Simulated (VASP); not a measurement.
All values below come from RPBE GGA, VASP's PBE PAW potentials (set 64) (plane waves; VASP).

VASP input:

**KPOINTS**
```
Automatic mesh
0
Gamma
7 7 7
0 0 0
```

### INCAR
```
SYSTEM = Li2O
PREC = Accurate; ENCUT = 520; LREAL = .FALSE.
LASPH = .TRUE.
EDIFF = 1E-6; NELM = 100; ALGO = Normal
ISMEAR = 0; SIGMA = 0.05
GGA = RP
IBRION = 2; NSW = 60; ISIF = 3
EDIFFG = -0.02
LWAVE = .FALSE.; LCHARG = .FALSE.
```

POSCAR:
```
Li2O
1
    0.0000000000     2.3452793050     2.3452793050
    2.3452793050     0.0000000000     2.3452793050
    2.3452793050     2.3452793050     0.0000000000
Li O
2 1
Direct
  0.2500000000   0.2500000000   0.2500000000
  0.7500000000   0.7500000000   0.7500000000
  0.0000000000   0.0000000000   0.0000000000
```

POTCAR, in this order: Li_sv O (PBE.64 set). Program: vasp_std.

### Question
Predict the energy per atom (σ→0), band gap (on the k-mesh).

### Answer

```json
{
 "energy per atom (σ→0)": "-439.2 kJ/mol of atoms",
 "band gap (on the k-mesh)": "5.05 eV"
}
```

OSZICAR:
```
...
DAV:   7    -0.136446507321E+02    0.26366E-01   -0.23128E-01   454   0.404E+00    0.152E+00
DAV:   8    -0.136567356825E+02   -0.12085E-01   -0.75847E-02   466   0.346E+00    0.382E-01
DAV:   9    -0.136554843719E+02    0.12513E-02   -0.70131E-03   506   0.764E-01    0.116E-01
DAV:  10    -0.136564469679E+02   -0.96260E-03   -0.22293E-03   424   0.360E-01    0.547E-02
DAV:  11    -0.136564396557E+02    0.73122E-05   -0.65772E-05   588   0.851E-02    0.136E-02
DAV:  12    -0.136564459039E+02   -0.62482E-05   -0.22754E-05   434   0.368E-02    0.402E-03
DAV:  13    -0.136564465187E+02   -0.61480E-06   -0.32119E-06   460   0.141E-02
   1 F= -.13656447E+02 E0= -.13656447E+02  d E =-.136564E+02
```

The compound is Li2O in the antifluorite structure. It was relaxed first. The start is the result of an earlier pass.
